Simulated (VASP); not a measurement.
# SnSe: band edges, masses and strain, part 2 of 3

Wanted: where the band edges of SnSe lie, how heavy the carriers are and how strain moves the gap. The cell is generated by rule, not measured, and may not be a known phase.

VASP 6.6.1, plane waves and PAW; the level of theory is named at each step.

Still holding for the runs below: The k-mesh is coarse for a metal.

So far. Step 3 (Bands on a dense mesh): At 18.2 GPa the cell is away from the equilibrium volume of this level: left free, it would expand.

The structure was built from a prototype and need not be the compound's stable phase.

## Step 4: Bands with spin-orbit coupling

This step: PBE, spin-orbit coupling; plane waves and PAW (Sn_d, Se); invented cell (VASP 6.6.1).

Spin-orbit coupling can split and shift the band edges, more so for heavy elements, so the bands are solved again with spinors.

File INCAR:

```
SYSTEM = SnSe
PREC = Accurate
ENCUT = 400
EDIFF = 1E-06
NELM = 100
ISMEAR = 0
SIGMA = 0.02
LREAL = .FALSE.
ALGO = Normal
GGA = PE
LNONCOLLINEAR = .TRUE.
MAGMOM = 0 0 0 0 0 0
NBANDS = 32
GGA_COMPAT = .FALSE.
LASPH = .TRUE.
LSORBIT = .TRUE.
LORBIT = 11
LWAVE = .FALSE.
LCHARG = .FALSE.
KPAR = 4
ISIF = 2
```

File POSCAR:

```
SnSe
1.0
    0.0000000000      3.0253200000      3.0253200000
    3.0253200000      0.0000000000      3.0253200000
    3.0253200000      3.0253200000      0.0000000000
Sn Se
1 1
Direct
    0.0000000000      0.0000000000      0.0000000000
    0.2500000000      0.2500000000      0.2500000000
```

File KPOINTS:

```
Automatic mesh
0
Gamma
8 8 8
0 0 0
```

File KPOINTS_OPT:

```
Line mode
16
Line-mode
Reciprocal
  0.00000000   0.00000000   0.00000000 GAMMA
  0.50000000   0.00000000   0.50000000 X

  0.50000000   0.00000000   0.50000000 X
  0.50000000   0.25000000   0.75000000 W

  0.50000000   0.25000000   0.75000000 W
  0.37500000   0.37500000   0.75000000 K

  0.37500000   0.37500000   0.75000000 K
  0.00000000   0.00000000   0.00000000 GAMMA

  0.00000000   0.00000000   0.00000000 GAMMA
  0.50000000   0.50000000   0.50000000 L

  0.50000000   0.50000000   0.50000000 L
  0.62500000   0.25000000   0.62500000 U

  0.62500000   0.25000000   0.62500000 U
  0.50000000   0.25000000   0.75000000 W

  0.50000000   0.25000000   0.75000000 W
  0.50000000   0.50000000   0.50000000 L

  0.50000000   0.50000000   0.50000000 L
  0.37500000   0.37500000   0.75000000 K

  0.62500000   0.25000000   0.62500000 U
  0.50000000   0.00000000   0.50000000 X
```

The projector-augmented-wave data sets are Sn_d and Se (PBE family, release 64).

On the command line:

```console
$ mpirun -np 4 vasp_ncl
```

What it wrote:

```text
[... set-up lines as in an earlier step ...]
 entering main loop
       N       E                     dE             d eps       ncg     rms          rms(c)
DAV:   1     0.175434555785E+03    0.17543E+03   -0.80331E+03  2896   0.134E+03
DAV:   2     0.174548173503E+02   -0.15798E+03   -0.15153E+03  2840   0.409E+02
DAV:   3    -0.594162653163E+01   -0.23396E+02   -0.22901E+02  3344   0.135E+02
DAV:   4    -0.693501406718E+01   -0.99339E+00   -0.99119E+00  3248   0.314E+01
DAV:   5    -0.696278377158E+01   -0.27770E-01   -0.27768E-01  3856   0.520E+00    0.623E+00
DAV:   6    -0.679704002301E+01    0.16574E+00   -0.27214E-01  3776   0.347E+00    0.387E+00
DAV:   7    -0.678684169652E+01    0.10198E-01   -0.87369E-02  3120   0.144E+00    0.147E+00
DAV:   8    -0.678540720918E+01    0.14345E-02   -0.43838E-03  3400   0.623E-01    0.665E-01
DAV:   9    -0.678548218320E+01   -0.74974E-04   -0.89346E-04  3608   0.182E-01    0.689E-02
DAV:  10    -0.678548604322E+01   -0.38600E-05   -0.14084E-04  3808   0.144E-01    0.316E-02
DAV:  11    -0.678550107963E+01   -0.15036E-04   -0.28906E-05  3072   0.356E-02    0.145E-02
DAV:  12    -0.678550339453E+01   -0.23149E-05   -0.86682E-06  3376   0.332E-02    0.441E-03
DAV:  13    -0.678550376535E+01   -0.37082E-06   -0.68642E-07  2568   0.751E-03
   1 F= -.67855038E+01 E0= -.67853596E+01  d E =-.288361E-03  mag=    -0.0000    -0.0000     0.0000
 Start KPOINTS_OPT (optional k-point list driver)
k-point batch [1-43\160]
       N       E                     dE             ncg
DAV:   1     0.651546786586E+03   -0.19430E+05     2968
DAV:   2    -0.603867791461E+04   -0.66902E+04     2824
DAV:   3    -0.701605639326E+04   -0.97738E+03     3392
DAV:   4    -0.705813688277E+04   -0.42080E+02     3240
DAV:   5    -0.705936463344E+04   -0.12278E+01     4080
DAV:   6    -0.705938493145E+04   -0.20298E-01     3544
DAV:   7    -0.705938590333E+04   -0.97188E-03     4144
DAV:   8    -0.705938591419E+04   -0.10853E-04     2920
DAV:   9    -0.705938591448E+04   -0.29558E-06     2184
[...]
k-point batch [130-160\160]
       N       E                     dE             ncg
DAV:   1     0.656277658427E+04   -0.16628E+05     2128
DAV:   2     0.168508311088E+04   -0.48777E+04     2072
DAV:   3     0.995933069087E+03   -0.68915E+03     2392
DAV:   4     0.967484886743E+03   -0.28448E+02     2432
DAV:   5     0.966666958040E+03   -0.81793E+00     2744
DAV:   6     0.966647794496E+03   -0.19164E-01     2632
DAV:   7     0.966646727224E+03   -0.10673E-02     2824
DAV:   8     0.966646717043E+03   -0.10181E-04     2256
DAV:   9     0.966646716528E+03   -0.51452E-06     1528
```

It took 82 s on 4 MPI ranks of Intel Xeon Platinum 8375C at 2.90GHz (Ice Lake), shared host; peak memory 1.3 GiB.

OUTCAR, selected parts (step 4):

```text
The static configuration has the point symmetry T_d .

 Found     43 irreducible k-points:

   k-points           NKPTS =     43   k-points in BZ     NKDIM =     43   number of bands    NBANDS=     32

   NELECT =      20.0000    total number of electrons

 E-fermi :   6.0539

 k-point     1 :       0.0000    0.0000    0.0000
  band No.  band energies     occupation
    ...
     16       2.5222      1.00000
     17       2.9426      1.00000
     18       2.9426      1.00000
     19       2.9426      1.00000
     20       2.9426      1.00000
     21       7.0112      0.00000
     22       7.0112      0.00000
     23       7.5582      0.00000
     24       7.5582      0.00000
     25       7.5582      0.00000
    ...

 k-point     2 :       0.1250    0.0000    0.0000
  band No.  band energies     occupation
    ...
     16       2.5051      1.00000
     17       2.8002      1.00000
     18       2.8058      1.00000
     19       3.5777      1.00000
     20       3.5777      1.00000
     21       7.2270      0.00000
     22       7.2270      0.00000
     23       7.6227      0.00000
     24       7.6227      0.00000
     25       7.7901      0.00000
    ...

  Total        6.4978075      6.4978075      6.4978075      0.0000000      0.0000000      0.0000000
  in kB      187.9894473    187.9894473    187.9894473      0.0000000      0.0000000      0.0000000
  external PRESSURE =     187.9894473 kB  Pullay stress =       0.0000000 kB

 POSITION                                       TOTAL-FORCE (eV/Angst)
 -----------------------------------------------------------------------------------
      0.00000      0.00000      0.00000         0.000000      0.000000     -0.000000
      1.51266      1.51266      1.51266        -0.000000     -0.000000      0.000000
 -----------------------------------------------------------------------------------
    total drift:                                0.000000      0.000000      0.000000

  FREE ENERGIE OF THE ION-ELECTRON SYSTEM (eV)
  ---------------------------------------------------
  free  energy   TOTEN  =        -6.7855037653 eV

  energy  without entropy=       -6.7852154047  energy(sigma->0) =       -6.78535959

 Spin-Orbit-Coupling matrix elements
 Ion:    1  E_soc:     -0.0939104
 Ion:    2  E_soc:     -0.0534378

 total charge
# of ion       s       p       d       tot
------------------------------------------
    1        1.369   0.926  10.034  12.329
    2        1.517   2.355   0.054   3.926
--------------------------------------------------
tot          2.886   3.281  10.088  16.255

 magnetization (x)
# of ion       s       p       d       tot
------------------------------------------
    1        0.000  -0.000   0.000   0.000
    2       -0.000   0.000  -0.000   0.000
--------------------------------------------------
tot          0.000   0.000  -0.000   0.000

 magnetization (y)
# of ion       s       p       d       tot
------------------------------------------
    1        0.000   0.000   0.000   0.000
    2        0.000   0.000   0.000   0.000
--------------------------------------------------
tot          0.000   0.000   0.000   0.000

 magnetization (z)
# of ion       s       p       d       tot
------------------------------------------
    1       -0.000  -0.000   0.000  -0.000
    2       -0.000  -0.000  -0.000  -0.000
--------------------------------------------------
tot         -0.000  -0.000  -0.000  -0.000

[... 6 parts as in an earlier step ...]

[... 6 further parts left out ...]
```

LASPH is switched on together with spin-orbit coupling, so the change from the scalar run holds both.

Numbers from this step:

| Property | Result |
| --- | --- |
| SCF cycles | 13 |
| bands | 32 |
| irreducible k-points | 43 |
| free energy (TOTEN) | -6.786 eV |
| energy at zero smearing | -6.785 eV |
| Fermi energy | 6.054 eV |
| pressure | 18.80 GPa |

The spin moment in the PAW sphere vanishes on all atoms.

On-site spin-orbit energy by atom:

```
atom  on-site spin-orbit energy (eV)
 Sn1                         -0.0939
 Se2                         -0.0534
```

The electronic bands at the labelled points (eV, zero at the Fermi level; # counts the bands kept):

```
          point     #5     #6     #7     #8     #9    #10   #11   #12
              Γ  -3.11  -3.11  -3.11  -3.11   0.96   0.96  1.50  1.50
0.47 of the way  -4.18  -4.18  -0.85  -0.85   0.00   0.00  3.01  3.01
              X  -5.05  -5.05  -0.76  -0.76  -0.71  -0.71  5.77  5.77
0.47 of the way  -5.26  -5.20  -0.21  -0.11  -0.09  -0.01  4.40  4.58
              W  -5.48  -5.38   0.59   0.81   1.79   1.84  1.93  2.28
0.47 of the way  -5.11  -5.09   0.07   0.15   1.33   1.38  3.01  3.20
              K  -4.77  -4.77  -0.58  -0.55   1.27   1.34  4.14  4.43
0.47 of the way  -3.77  -3.76  -1.08  -1.02   1.69   1.90  2.20  2.26
              Γ  -3.11  -3.11  -3.11  -3.11   0.96   0.96  1.50  1.50
0.53 of the way  -3.58  -3.58  -2.14  -2.14   1.83   1.83  2.19  2.19
              L  -3.88  -3.88  -2.31  -2.31   2.06   2.06  2.33  2.33
0.47 of the way  -4.29  -4.29  -1.00  -0.97   1.80   1.83  2.93  2.94
              U  -4.77  -4.77  -0.58  -0.55   1.27   1.34  4.14  4.43
0.47 of the way  -5.04  -5.03  -0.06   0.01   1.31   1.37  3.17  3.36
              W  -5.48  -5.38   0.59   0.81   1.79   1.84  1.93  2.28
0.47 of the way  -4.57  -4.56  -0.44  -0.38   1.66   1.72  2.83  2.96
              L  -3.88  -3.88  -2.31  -2.31   2.06   2.06  2.33  2.33
0.47 of the way  -4.29  -4.29  -1.00  -0.97   1.80   1.83  2.93  2.94
              K  -4.77  -4.77  -0.58  -0.55   1.27   1.34  4.14  4.43
      jump to U  -4.77  -4.77  -0.58  -0.55   1.27   1.34  4.14  4.43
0.53 of the way  -5.01  -5.00  -0.69  -0.69  -0.15  -0.14  5.14  5.23
              X  -5.05  -5.05  -0.76  -0.76  -0.71  -0.71  5.77  5.77
```

Of the projections kept (Sn, Se), the largest for each band there; the rest of the weight can lie on other orbitals:

```
point       #5       #6       #7       #8       #9      #10      #11      #12
    Γ  Se 0.80  Se 0.80  Se 0.80  Se 0.80  Sn 0.83  Sn 0.83  Sn 0.83  Sn 0.83
    X  Se 0.64  Se 0.64  Sn 0.76  Sn 0.76  Sn 0.51  Sn 0.51  Sn 0.57  Sn 0.57
    W  Se 0.66  Se 0.62  Se 0.62  Se 0.63  Se 0.65  Se 0.64  Sn 0.80  Sn 0.80
    K  Se 0.67  Se 0.67  Sn 0.57  Sn 0.60  Se 0.57  Se 0.56  Sn 0.65  Sn 0.67
    Γ  Se 0.80  Se 0.80  Se 0.80  Se 0.80  Sn 0.83  Sn 0.83  Sn 0.83  Sn 0.83
    L  Se 0.72  Se 0.72  Sn 0.64  Sn 0.64  Sn 0.72  Sn 0.72  Sn 0.73  Sn 0.73
```

## Step 5: Orbitals for bands with HSE06

This step: PBE; plane waves and PAW (Sn_d, Se); invented cell (VASP 6.6.1).

The hybrid starts from PBE orbitals, which saves many expensive cycles.

File INCAR:

```
SYSTEM = SnSe
PREC = Accurate
ENCUT = 400
EDIFF = 1E-05
NELM = 100
ISMEAR = 0
SIGMA = 0.02
LREAL = .FALSE.
ALGO = Normal
GGA = PE
NBANDS = 16
LORBIT = 11
LWAVE = .TRUE.
LCHARG = .FALSE.
KPAR = 4
```

POSCAR is that of step 4.

File KPOINTS:

```
Automatic mesh
0
Gamma
4 4 4
0 0 0
```

On the command line:

```console
$ mpirun -np 4 vasp_std
```

What it wrote:

```text
[... set-up lines as in an earlier step ...]
 entering main loop
       N       E                     dE             d eps       ncg     rms          rms(c)
DAV:   1     0.126050206302E+03    0.12605E+03   -0.85782E+03   256   0.126E+03
DAV:   2     0.413034122486E+01   -0.12192E+03   -0.11955E+03   280   0.344E+02
DAV:   3    -0.677285175089E+01   -0.10903E+02   -0.10866E+02   328   0.925E+01
DAV:   4    -0.703768148369E+01   -0.26483E+00   -0.26479E+00   280   0.166E+01
DAV:   5    -0.704505479563E+01   -0.73733E-02   -0.73731E-02   384   0.247E+00    0.631E+00
DAV:   6    -0.692458970894E+01    0.12047E+00   -0.24096E-01   376   0.306E+00    0.392E+00
DAV:   7    -0.691242489260E+01    0.12165E-01   -0.72954E-02   328   0.129E+00    0.994E-01
DAV:   8    -0.691130078730E+01    0.11241E-02   -0.71655E-03   344   0.705E-01    0.168E-01
DAV:   9    -0.691135171269E+01   -0.50925E-04   -0.54872E-04   304   0.225E-01    0.108E-01
DAV:  10    -0.691134450146E+01    0.72112E-05   -0.38975E-05   344   0.435E-02
   1 F= -.69113445E+01 E0= -.69108156E+01  d E =-.105786E-02
 writing wavefunctions
```

Elapsed: 2.8 s, on 4 MPI ranks; peak memory 0.56 GiB.

OUTCAR, selected parts (step 5):

```text
   k-points           NKPTS =      8   k-points in BZ     NKDIM =      8   number of bands    NBANDS=     16

   NELECT =      20.0000    total number of electrons

 E-fermi :   5.9531

 k-point     1 :       0.0000    0.0000    0.0000
  band No.  band energies     occupation
    ...
      6      -9.4315      2.00000
      7       1.6189      2.00000
      8       2.7266      2.00000
      9       2.7266      2.00000
     10       2.7266      2.00000
     11       7.3599      0.00000
     12       7.3599      0.00000
     13       7.3599      0.00000
     14      11.2518      0.00000
     15      13.5952      0.00000
    ...

  Total        5.8565086      5.8565086      5.8565086     -0.0000000     -0.0000000     -0.0000000
  in kB      169.4358920    169.4358920    169.4358920     -0.0000000     -0.0000000     -0.0000000
  external PRESSURE =     169.4358920 kB  Pullay stress =       0.0000000 kB

 POSITION                                       TOTAL-FORCE (eV/Angst)
 -----------------------------------------------------------------------------------
      0.00000      0.00000      0.00000         0.000000      0.000000      0.000000
      1.51266      1.51266      1.51266        -0.000000     -0.000000     -0.000000
 -----------------------------------------------------------------------------------
    total drift:                                0.000001      0.000001      0.000001

  FREE ENERGIE OF THE ION-ELECTRON SYSTEM (eV)
  ---------------------------------------------------
  free  energy   TOTEN  =        -6.9113445015 eV

  energy  without entropy=       -6.9102866460  energy(sigma->0) =       -6.91081557

[... 6 parts as in an earlier step ...]

[... 10 further parts left out ...]
```

Numbers from this step:

- SCF cycles: 10
- bands: 16
- irreducible k-points: 8
- free energy (TOTEN): -6.911 eV
- energy at zero smearing: -6.911 eV
- Fermi energy: 5.953 eV
- pressure: 16.94 GPa

The run ends at a pressure of 16.94 GPa.

(Part 2 of 3 ends here.)

[Lines on the potential files, build, host, timing and source positions are cut from VASP's logs without a mark.]

[Logs are printed without paths, hosts, clocks, repeated set-up lines and the standing remarks that a program may print on its own settings, such as how far it seeks lower states.]

[Hosts, paths, dates, database ids (printed as entryN), source tags and the programs' standing remarks are cut or masked in the printed files.]

[In band tables of VASP the shares of atoms and orbitals are scaled to a sum of 1 inside the atoms' spheres.]
